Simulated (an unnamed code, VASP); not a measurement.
# BeHg2: VASP beside the unnamed code, part 2 of 2

Aim: how closely do two programs agree when they are given the same cell, functional and k mesh? The cell is generated by rule, not measured, and may not be a known phase. Of the first pair: The cell is taken from a series of runs on this material, whose earlier steps may have relaxed, scaled, displaced or heated it; both programs get it as it stands.

VASP 6.6.1 and the unnamed code.

So far: Set-up; VASP: relaxation of cell and atoms, PBEsol, pair 1; the unnamed code: relaxation of cell and atoms, PBEsol, pair 1; Comparison.

## 5. The unnamed code: relaxation of cell and atoms, PBEsol, pair 2

Level of this step: the unnamed code beside VASP: Kohn-Sham DFT, plane waves, PBEsol (unnamed code).

The relaxed volume is the usual yardstick between codes: in a stiff, nearly cubic crystal its relative difference is about their pressure difference at one cell divided by the bulk modulus. This pair takes another cell of the material, with 6 atoms against 3 for the pair before.

The cell is taken from a series of runs on this material, whose earlier steps may have relaxed, scaled, displaced or heated it; both programs get it as it stands.

input.yaml reads:

```yaml
crystal:
  lattice:
    - [4.8032367761, 0.0, 0.0]
    - [-2.401618388, 4.1597250685, 0.0]
    - [0.0, 0.0, 5.8499542117]
  atoms:
    - { symbol: Be, position: [0.0, 0.0, 0.6900979127] }
    - { symbol: Be, position: [0.0, 0.0, 0.3099020873] }
    - { symbol: Hg, position: [0.3333333333, 0.6666666667, 0.0] }
    - { symbol: Hg, position: [0.3333333333, 0.6666666667, 0.5] }
    - { symbol: Hg, position: [0.6666666667, 0.3333333333, 0.0] }
    - { symbol: Hg, position: [0.6666666667, 0.3333333333, 0.5] }
kpoints:
  mp_grid: { grid: [9, 9, 6] }
hamiltonian:
  xc: pbesol
scf:
  occupations: { method: methfessel_paxton, width: 0.2 }
output:
  forces: true
  stress: true
  eigenvalues: true
relax:
  adjacent_minimum: "off"
  f_tol: 0.001
  max_steps: 60
  cell: { stress_tol: 0.01 }
```

On the command line:

```console
> dft run input.yaml --threads 8 --pin off --max-ram 14336MiB --backend cpu --events-out ev --progress --plain --runs-dir out
```

Numbers of over 12 decimals in the logs are rounded to 6 here.

Log:

```text
[...]
Crystal: 6 atoms, lattice volume = 116.883 Å³
Basis set: ecut = 420 eV, 2251 PW (Γ), exchange–correlation on 72×72×80 points (8 copies of the dense FFT grid, shifted against one another)
Bands: 51, of which v1, the nominal top of the filled ones, is band 42 counted from 1 (41 counted from 0)
Symmetry: 24 space group operations
[...]
k-points: 48 of 486
[...]
cell:  # Å, volume = 116.6227 Å³
    - [4.826368, -2.90065191012336e-11, 0.0]
    - [-2.413184, 4.179758, 0.0]
    - [0.0, 0.0, 5.781114]
  atoms:
    - { symbol: Be, position: [0, 0, 0.693037] }
    - { symbol: Be, position: [0, 0, 0.306963] }
    - { symbol: Hg, position: [0.333333, 0.666667, 0.0] }
    - { symbol: Hg, position: [0.333333, 0.666667, 0.500000] }
    - { symbol: Hg, position: [0.666667, 0.333333, 0.0] }
    - { symbol: Hg, position: [0.666667, 0.333333, 0.500000] }
[key lines of the parts left out:]
SCF converged after 6 iterations
Free energy (F): -54849.135932 eV
Fermi energy:    13.512051 eV
P = ⅓ Tr σ = -0.0008 GPa (-0.008 kbar)
```

Elapsed: 6.3 s, on 8 threads of AMD EPYC 9R45 (Zen 5), shared host; peak memory 0.76 GiB.

## 6. VASP: relaxation of cell and atoms, PBEsol, pair 2

The same cell, functional, mesh and smearing now go to VASP, with its own data sets.

INCAR reads:

```
SYSTEM = BeHg2
PREC = Accurate
ENCUT = 600
EDIFF = 1E-07
NELM = 120
ISMEAR = 1
SIGMA = 0.2
LREAL = .FALSE.
ALGO = Normal
GGA = PS
NBANDS = 32
LORBIT = 11
LWAVE = .FALSE.
LCHARG = .FALSE.
ISIF = 3
IBRION = 2
NSW = 80
EDIFFG = -0.005
LASPH = .TRUE.
GGA_COMPAT = .FALSE.
NELMIN = 4
KPAR = 2
```

POSCAR reads:

```
BeHg2
1.0
    4.8032370000      0.0000000000      0.0000000000
   -2.4016180000      4.1597250000      0.0000000000
    0.0000000000      0.0000000000      5.8499540000
Be Hg
2 4
Direct
    0.0000000000      0.0000000000      0.6900979050
    0.0000000000      0.0000000000      0.3099020950
    0.3333333333      0.6666666667      0.0000000000
    0.3333333333      0.6666666667      0.5000000000
    0.6666666667      0.3333333333      0.0000000000
    0.6666666667      0.3333333333      0.5000000000
```

KPOINTS reads:

```
Automatic mesh
0
Gamma
9 9 6
0 0 0
```

The projector-augmented-wave data sets are Be and Hg (PBE family, release 64).

On the command line:

```console
> mpirun -np 2 vasp_std
```

Log:

```text
[banner, memory and clock lines left out]
running    2 mpi-ranks, on    1 nodes
[...]
[... a notice as in an earlier step ...]

 LDA part: xc-table for (Slater+PW92), standard interpolation
 POSCAR, INCAR and KPOINTS ok, starting setup
[...]
entering main loop
       N       E                     dE             d eps       ncg     rms          rms(c)
DAV:   1     0.430916850971E+03    0.43092E+03   -0.27839E+04  3072   0.173E+03
DAV:   2     0.905538919586E+01   -0.42186E+03   -0.40592E+03  3160   0.411E+02
DAV:   3    -0.735681840216E+01   -0.16412E+02   -0.16188E+02  3696   0.850E+01
DAV:   4    -0.748749905772E+01   -0.13068E+00   -0.13060E+00  3304   0.735E+00
[...]
DAV:  11    -0.658697180500E+01   -0.48762E-05   -0.19887E-05  3536   0.387E-02    0.117E-02
DAV:  12    -0.658697071623E+01    0.10888E-05   -0.66454E-06  3512   0.231E-02    0.282E-03
DAV:  13    -0.658697070446E+01    0.11770E-07   -0.35009E-07  2712   0.311E-03
   1 F= -.65869707E+01 E0= -.65875578E+01  d E =-.658697E+01
[... from here on, the cycles between the ionic steps are left out ...]
   2 F= -.65920928E+01 E0= -.65927532E+01  d E =-.512215E-02
   3 F= -.65921591E+01 E0= -.65928258E+01  d E =-.518841E-02
   4 F= -.65930870E+01 E0= -.65938197E+01  d E =-.927901E-03
   5 F= -.65931684E+01 E0= -.65939170E+01  d E =-.100932E-02
   6 F= -.65931701E+01 E0= -.65939209E+01  d E =-.101103E-02
   7 F= -.65933696E+01 E0= -.65940969E+01  d E =-.199447E-03
   8 F= -.65937125E+01 E0= -.65943796E+01  d E =-.542324E-03
   9 F= -.65937467E+01 E0= -.65943926E+01  d E =-.576572E-03
[...]
reached required accuracy - stopping structural energy minimisation
```

Parts of OUTCAR (step 6):

```text
  Total        0.0006789      0.0006789      0.0095518      0.0000000      0.0000000      0.0000000
  in kB        0.0092370      0.0092370      0.1299515      0.0000000      0.0000000      0.0000000
  external PRESSURE =       0.0494752 kB  Pullay stress =       0.0000000 kB

 POSITION                                       TOTAL-FORCE (eV/Angst)
 -----------------------------------------------------------------------------------
      0.00000     -0.00000      4.01624         0.000000     -0.000000      0.001149
      0.00000     -0.00000      1.78293        -0.000000      0.000000     -0.001149
      0.00000      2.79575      0.00000        -0.000000      0.000000      0.000000
      0.00000      2.79575      2.89958         0.000000      0.000000      0.000000
      2.42119      1.39788      0.00000         0.000000     -0.000000     -0.000000
      2.42119      1.39788      2.89958        -0.000000     -0.000000     -0.000000
 -----------------------------------------------------------------------------------
    total drift:                                0.000000     -0.000000     -0.000000

  FREE ENERGIE OF THE ION-ELECTRON SYSTEM (eV)
  ---------------------------------------------------
  free  energy   TOTEN  =        -6.5937467134 eV

  energy  without entropy=       -6.5956844802  energy(sigma->0) =       -6.59439264

[... 1 part as in an earlier step ...]

[... 3 further parts left out ...]
[key lines of the parts left out:]
E-fermi :   3.4852
```

## 7. Side by side

What differs besides the data sets and the points named for the pairs above, as far as they apply: the data sets hold 84 valence electrons in the unnamed code (on its default PAW (the set named soft_2) files) and 52 in VASP. Total energies have different zeros and are not compared.

The two programs side by side:

```csv
quantity,unnamed code,VASP,difference
volume (Å³),116.62,117.76,-0.97 %
"edge a after relaxation, in the typed setting (Å)",4.826,4.842,-0.33 %
"edge c after relaxation, in the typed setting (Å)",5.781,5.799,-0.31 %
```

## 8. VASP: relaxation of cell and atoms, PBEsol, pair 3

The relaxed volume is the usual yardstick between codes: in a stiff, nearly cubic crystal its relative difference is about their pressure difference at one cell divided by the bulk modulus.

INCAR is that of step 6.

POSCAR reads:

```
BeHg2
1.0
    2.4095463635      4.1734497324      0.0000000000
   -2.4095405485      4.1734526643      0.0000000000
    0.0000000000      0.0000000000      5.8667274172
Be Hg
2 4
Direct
    0.0000000000      0.0000000000      0.9397053837
    0.0000000000      0.0000000000      0.5602945252
    0.3333333333      0.3333333333      0.2499999544
    0.3333333333      0.3333333333      0.7499999544
    0.6666666667      0.6666666667      0.2499999544
    0.6666666667      0.6666666667      0.7499999544
```

KPOINTS reads:

```
Automatic mesh
0
Gamma
9 9 8
0 0 0
```

On the command line:

```console
> mpirun -np 2 vasp_std
```

Log:

```text
[... set-up lines as in an earlier step ...]
 entering main loop
       N       E                     dE             d eps       ncg     rms          rms(c)
DAV:   1     0.429939762029E+03    0.42994E+03   -0.27635E+04  3840   0.172E+03
DAV:   2     0.957856624245E+01   -0.42036E+03   -0.40347E+03  3936   0.410E+02
DAV:   3    -0.732898639964E+01   -0.16908E+02   -0.16653E+02  4664   0.853E+01
DAV:   4    -0.747254405356E+01   -0.14356E+00   -0.14344E+00  4008   0.766E+00
[...]
DAV:  11    -0.659577619109E+01   -0.38928E-05   -0.16235E-05  4400   0.347E-02    0.115E-02
DAV:  12    -0.659577552085E+01    0.67024E-06   -0.54312E-06  4432   0.199E-02    0.266E-03
DAV:  13    -0.659577550187E+01    0.18976E-07   -0.26390E-07  3392   0.269E-03
   1 F= -.65957755E+01 E0= -.65963290E+01  d E =-.659578E+01
[...]
N       E                     dE             d eps       ncg     rms          rms(c)
DAV:   1    -0.659590969267E+01   -0.13417E-03   -0.29323E-03  4296   0.462E-01    0.755E-02
DAV:   2    -0.659579204921E+01    0.11764E-03   -0.34332E-04  4304   0.178E-01    0.281E-02
DAV:   3    -0.659578254503E+01    0.95042E-05   -0.26644E-05  4104   0.349E-02    0.248E-02
DAV:   4    -0.659577890721E+01    0.36378E-05   -0.61099E-06  4424   0.147E-02    0.343E-03
DAV:   5    -0.659577861190E+01    0.29531E-06   -0.12683E-06  4360   0.965E-03    0.152E-03
DAV:   6    -0.659577851497E+01    0.96928E-07   -0.16459E-07  3096   0.200E-03
   2 F= -.65957785E+01 E0= -.65963367E+01  d E =-.301310E-05
 trial-energy change:   -0.000003  1 .order   -0.000003   -0.000012    0.000005
 step:   0.6698(harm=  0.7055)  dis= 0.00006  next Energy=    -6.595779 (dE=-0.385E-05)
 reached required accuracy - stopping structural energy minimisation
```

Parts of OUTCAR (step 8):

```text
  Total       -0.0182590     -0.0182590     -0.0067755     -0.0000000      0.0000000      0.0000000
  in kB       -0.2478223     -0.2478222     -0.0919605     -0.0000000      0.0000000      0.0000000
  external PRESSURE =      -0.1958683 kB  Pullay stress =       0.0000000 kB

 POSITION                                       TOTAL-FORCE (eV/Angst)
 -----------------------------------------------------------------------------------
      2.40974      4.17378      5.51465        -0.000000      0.000000     -0.000894
      2.40974      4.17378      3.28793         0.000000     -0.000000      0.000894
      0.00000      2.78252      1.46710         0.000000     -0.000000     -0.000000
      0.00000      2.78252      4.40129        -0.000000      0.000000     -0.000000
      0.00000      5.56504      1.46710        -0.000000      0.000000     -0.000000
      0.00000      5.56504      4.40129         0.000000     -0.000000     -0.000000
 -----------------------------------------------------------------------------------
    total drift:                                0.000000     -0.000000      0.000000

  FREE ENERGIE OF THE ION-ELECTRON SYSTEM (eV)
  ---------------------------------------------------
  free  energy   TOTEN  =        -6.5957785150 eV

  energy  without entropy=       -6.5974530763  energy(sigma->0) =       -6.59633670

[... 1 part as in an earlier step ...]

[... 3 further parts left out ...]
[key lines of the parts left out:]
E-fermi :   3.4127
```

## 9. The unnamed code: relaxation of cell and atoms, PBEsol, pair 3

Its own start cell and the same functional, mesh and smearing now go to the unnamed code, which takes its cutoff from its data sets.

The two relaxations start from unlike cells of this crystal, so only their ends are compared.

input.yaml reads:

```yaml
crystal:
  lattice:
    - [2.4765466577, 4.2894978486, 0.0]
    - [-2.4765407775, 4.2895012435, 0.0]
    - [0.0, 0.0, 5.4852648542]
  atoms:
    - { symbol: Be, position: [0.0, 0.0, -0.0401074526] }
    - { symbol: Be, position: [0.0, 0.0, 0.5401074526] }
    - { symbol: Hg, position: [0.3333333333, 0.3333333333, 0.25] }
    - { symbol: Hg, position: [0.3333333333, 0.3333333333, 0.75] }
    - { symbol: Hg, position: [0.6666666667, 0.6666666667, 0.25] }
    - { symbol: Hg, position: [0.6666666667, 0.6666666667, 0.75] }
kpoints:
  mp_grid: { grid: [9, 9, 8] }
hamiltonian:
  xc: pbesol
scf:
  occupations: { method: methfessel_paxton, width: 0.2 }
output:
  forces: true
  stress: true
  eigenvalues: true
relax:
  adjacent_minimum: "off"
  f_tol: 0.002
  max_steps: 120
  cell: { stress_tol: 0.03 }
```

On the command line:

```console
> dft run input.yaml --threads 8 --pin off --max-ram 14336MiB --backend cpu --events-out ev --progress --plain --runs-dir out
```

Log:

```text
[...]
Crystal: 6 atoms, lattice volume = 116.541 Å³
Basis set: ecut = 420 eV, 2269 PW (Γ), exchange–correlation on 72×72×80 points (8 copies of the dense FFT grid, shifted against one another)
Bands: 51, of which v1, the nominal top of the filled ones, is band 42 counted from 1 (41 counted from 0)
Symmetry: 24 space group operations
[...]
k-points: 60 of 648
[...]
cell:  # Å, volume = 116.8829 Å³
    - [2.401621, 4.159723, 0]
    - [-2.401616, 4.159727, 0]
    - [0, 0, 5.849954]
  atoms:
    - { symbol: Be, position: [0, 0, -0.059902] }
    - { symbol: Be, position: [0, 0, 0.559902] }
    - { symbol: Hg, position: [0.333333, 0.333333, 0.250000] }
    - { symbol: Hg, position: [0.333333, 0.333333, 0.750000] }
    - { symbol: Hg, position: [0.666667, 0.666667, 0.250000] }
    - { symbol: Hg, position: [0.666667, 0.666667, 0.750000] }
[key lines of the parts left out:]
SCF converged after 6 iterations
Free energy (F): -54849.137875 eV
Fermi energy:    13.416769 eV
P = ⅓ Tr σ = 0.0081 GPa (0.081 kbar)
```

Run time: 11 s. Hardware: 8 threads of AMD EPYC 9R45 (Zen 5), shared host; peak memory 0.8 GiB.

## 10. Comparison

What differs besides the data sets and the points named for the pairs above, as far as they apply: the data sets hold 84 valence electrons in the unnamed code (on its default PAW (the set named soft_2) files) and 52 in VASP. Total energies have different zeros and are not compared.

Compared:

| quantity | unnamed code | VASP | difference |
| --- | --- | --- | --- |
| volume (Å³) | 116.88 | 118.04 | -0.98 % |
| edge a after relaxation, in the typed setting (Å) | 4.803 | 4.819 | -0.34 % |
| edge c after relaxation, in the typed setting (Å) | 5.850 | 5.868 | -0.31 % |

## 11. Summary of results

* difference in volume (relaxation of cell and atoms, PBEsol, pair 1): -0.84 %
* difference in volume (relaxation of cell and atoms, PBEsol, pair 2): -0.97 %
* difference in volume (relaxation of cell and atoms, PBEsol, pair 3): -0.98 %

The difference in volume is -0.98 % (relaxation of cell and atoms, PBEsol, pair 3), within the 1.2 % picked in this series as the mark of a large difference, as far as the stopping tolerances let one tell. The data sets hold unlike numbers of valence electrons (42 in the unnamed code and 26 in VASP and 84 in the unnamed code and 52 in VASP), so part of the differences may come from the potentials. 3 further pairs of this series are not shown here. Such differences can come from data sets, numerical settings and the points named under the comparisons, not from the functional's error against experiment.

[Lines on the potential files, build, host, timing and source positions are cut from VASP's logs without a mark.]

[Logs are printed without paths, hosts, clocks, repeated set-up lines and the standing remarks that a program may print on its own settings, such as how far it seeks lower states.]

[Hosts, paths, dates, database ids (printed as entryN), source tags and the programs' standing remarks are cut or masked in the printed files.]

[VASP runs that did not converge can be left out without a line of their own.]
